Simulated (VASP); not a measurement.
OSZICAR of a VASP run on KVF3 (space group Pm-3m):

OSZICAR:
```
       N       E                     dE             d eps       ncg     rms          rms(c)
DAV:   1     0.501723218114E+03    0.50172E+03   -0.25434E+04  1040   0.173E+03
DAV:   2    -0.285222829361E+02   -0.53025E+03   -0.52184E+03  1326   0.513E+02
DAV:   3    -0.574993749638E+02   -0.28977E+02   -0.28817E+02  1136   0.132E+02
DAV:   4    -0.584282194643E+02   -0.92884E+00   -0.89581E+00  1806   0.200E+01
DAV:   5    -0.584511009440E+02   -0.22881E-01   -0.22334E-01  1232   0.195E+00    0.183E+01
DAV:   6    -0.475358981460E+02    0.10915E+02   -0.20224E+01  1286   0.389E+01    0.911E+00
DAV:   7    -0.440121279613E+02    0.35238E+01   -0.21526E+00  1248   0.143E+01    0.586E+00
DAV:   8    -0.449030565031E+02   -0.89093E+00   -0.13426E+00  1212   0.101E+01    0.369E+00
DAV:   9    -0.446118518706E+02    0.29120E+00   -0.47544E-01  1080   0.663E+00    0.152E+00
DAV:  10    -0.448342490157E+02   -0.22240E+00   -0.12925E-01  1064   0.328E+00    0.651E-01
DAV:  11    -0.448321349368E+02    0.21141E-02   -0.92006E-03  1420   0.939E-01    0.200E-01
DAV:  12    -0.448391838975E+02   -0.70490E-02   -0.11599E-02  1070   0.101E+00    0.919E-02
DAV:  13    -0.448419636215E+02   -0.27797E-02   -0.28615E-03  1068   0.538E-01    0.572E-02
DAV:  14    -0.448423974408E+02   -0.43382E-03   -0.26690E-04  1144   0.160E-01    0.298E-02
DAV:  15    -0.448423956810E+02    0.17599E-05   -0.19329E-05  1338   0.402E-02    0.753E-03
DAV:  16    -0.448424267678E+02   -0.31087E-04   -0.37748E-05  1076   0.596E-02    0.380E-03
DAV:  17    -0.448424356731E+02   -0.89053E-05   -0.23945E-06   882   0.151E-02    0.113E-03
DAV:  18    -0.448424380531E+02   -0.23800E-05   -0.37367E-07   710   0.647E-03    0.431E-04
DAV:  19    -0.448424377444E+02    0.30867E-06   -0.38850E-08   556   0.213E-03
   1 F= -.44842438E+02 E0= -.44842438E+02  d E =-.448424E+02  mag=     3.0000
       N       E                     dE             d eps       ncg     rms          rms(c)
DAV:   1    -0.449606386042E+02   -0.11820E+00   -0.29060E+00  1106   0.169E+01    0.268E+00
DAV:   2    -0.448539950793E+02    0.10664E+00   -0.34436E-01  1110   0.481E+00    0.937E-01
DAV:   3    -0.448423251721E+02    0.11670E-01   -0.55621E-02  1320   0.194E+00    0.320E-01
DAV:   4    -0.448459993717E+02   -0.36742E-02   -0.37059E-03  1424   0.589E-01    0.157E-01
DAV:   5    -0.448460500773E+02   -0.50706E-04   -0.58040E-04  1520   0.217E-01    0.912E-02
DAV:   6    -0.448462585238E+02   -0.20845E-03   -0.11116E-04  1812   0.888E-02    0.477E-02
DAV:   7    -0.448462908718E+02   -0.32348E-04   -0.45997E-05  1382   0.558E-02    0.200E-02
DAV:   8    -0.448463192707E+02   -0.28399E-04   -0.13272E-05  1146   0.327E-02    0.447E-03
DAV:   9    -0.448463146161E+02    0.46546E-05   -0.64243E-07   824   0.723E-03    0.212E-03
DAV:  10    -0.448463152600E+02   -0.64386E-06   -0.20020E-07   578   0.374E-03
   2 F= -.44846315E+02 E0= -.44846315E+02  d E =-.387752E-02  mag=     3.0000
```

Which electronic solver shows in the log?

It is blocked Davidson (ALGO = Normal, or the opening steps of other solvers). The INCAR had ALGO = Normal.

How was spin treated?

Collinear spin (ISPIN = 2): the summary line carries one mag value, 3.00 μB in the cell.

Can the final energy be trusted as converged?

The calculation finished and met its thresholds. It stopped with EDIFF = 1E-6, NELM = 100, NSW = 60 and EDIFFG = -0.02 after 2 ionic steps (r2SCAN meta-GGA, plane waves, VASP's PBE PAW potentials (set 64)). The run has a spin-polarised start. Other spin orders were not tried in this run.

The structure comes from a computed database's KVF3 entry (Pm-3m); how it stands against other phases isn't given here. This run relaxes it. Symmetry was kept, so distortions that lower it aren't found. The start is the result of an earlier pass.
